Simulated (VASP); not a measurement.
Data:

```xyz
2
Lattice="0.0000 2.7909 2.7909 2.7909 0.0000 2.7909 2.7909 2.7909 0.0000" Properties=species:S:1:pos:R:3 pbc="T T T"
Na     0.0000     0.0000     0.0000
Cl     2.7909     2.7909     2.7909
```

These are r2SCAN meta-GGA, VASP's PBE PAW potentials (set 64) (plane waves; VASP 6.6.1) values and carry that method's errors. Run with 480 eV cut-off, 8×8×8 Γ-centred mesh, Gaussian smearing of 0.050 eV, potentials Na_pv Cl.

Stress in GPa, positive for a compressed cell; the cube axes lie along x, y and z, and the ions stay on their sites.

```csv
strain,σxx,σyy,σzz
none,0.12,0.12,0.12
"εxx = -1.5 %, εzz = -1.5 %",1.43,0.51,1.43
εyy = -0.5 %,0.19,0.46,0.19
```

Q: Fit C11 and C12 to these rows, and predict the stress for εxx = +3.0 %.

A: Least squares on Δσ_i = −C11 ε_i − C12 (ε_j + ε_k) over all components shown gives C11 = 74 GPa and C12 = 13 GPa, and so σxx, σyy, σzz = -2.09, -0.28, -0.28 GPa. The run gave -1.45, -0.29, -0.29 GPa; the difference holds the non-linear terms and numerical noise.

Left out are shears, moved atoms, failed runs and, from the fit, strains over 2.5 %.

The compound is NaCl in the rock salt structure.
